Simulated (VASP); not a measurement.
Set up this calculation in VASP 6.6.1, as the native input.

```yaml
Task: relaxation of cell and atoms
Functional: PBE
Potentials_or_basis: VASP PAW PBE potentials, release 64 (Tb_3, Y_sv, Pb_d), 4f in core
Cutoff: 500 eV
k_mesh: 4 × 4 × 3
Occupations: gaussian, width 0.2 eV
Spin: no spin polarisation
Dipole_correction: no
Further_INCAR_settings: ALGO = Normal; EDIFF = 1e-07; IBRION = 2; EDIFFG = -0.08; NSW = 36; ISIF = 3
```

The structure of Tb3YPb lies in POSCAR:

```
Tb3YPb
1.0
    5.0976686200      0.0000000000      0.0000000000
   -2.5488343100      4.4147105300      0.0000000000
    0.0000000000      0.0000000000      5.9011307000
Tb Y Pb
3 1 1
Direct
    0.5000000000      0.0000000000      0.4875763600
    0.0000000000      0.5000000000      0.4875763600
    0.5000000000      0.5000000000      0.4875763600
    0.0000000000      0.0000000000      0.5414008700
    0.0000000000      0.0000000000      0.0626620200
```

The cell was generated, and may not be a known phase.

These files were run (other wordings do the same):

INCAR

```
ALGO = Normal ; EDIFF = 1E-7
EDIFFG = -0.08 ; ENCUT = 500
GGA = PE ; GGA_COMPAT = False
IBRION = 2 ; ISIF = 3
ISMEAR = 0 ; LASPH = True
LCHARG = False ; LMAXMIX = 6
LREAL = False ; LWAVE = False
NELM = 200 ; NELMIN = 4
NSW = 36 ; PREC = Accurate
SIGMA = 0.2
```

KPOINTS

```
k-points
0
Gamma
  4 4 3
```

Potentials or basis: VASP PAW PBE potentials, release 64 (Tb_3, Y_sv, Pb_d), 4f in core.

Run with:

```bash
$ cat potpaw_PBE.64/Tb_3/POTCAR potpaw_PBE.64/Y_sv/POTCAR potpaw_PBE.64/Pb_d/POTCAR > POTCAR
$ mpirun -np 1 vasp_std > vasp.out
```

It gave:

The relaxed volume is 42.78 Å³/atom. The relaxed cell is a = 6.482 Å, b = 6.482 Å, c = 5.878 Å, α = 90.00°, β = 90.00°, γ = 120.00°, the space group after relaxing (to 0.1 Å) is P6mm (No. 183) and the energy gained by relaxing is 2003.6 meV/atom. The ionic steps are 23, the pressure after relaxing is -0.1 GPa and the largest force after relaxing is 0.044 eV/Å. The band gap on the k mesh is zero (bands 26 and 27 overlap by 0.73 eV).

Caveat: the volume moved by over 15 % at a fixed basis, so the end points are rough; spin-orbit coupling is left out, which moves the levels of the heavy elements; the 4f electrons are frozen in the core, so they carry no moment and show no levels; the relaxation stopped at a loose force limit of 0.08 eV/Å, so its end isn't a converged minimum.

It took 8.5 min on 1 thread of Intel(R) Xeon(R) 6975P-C (Granite Rapids), with other jobs on the host, peak memory 0.3 GiB.
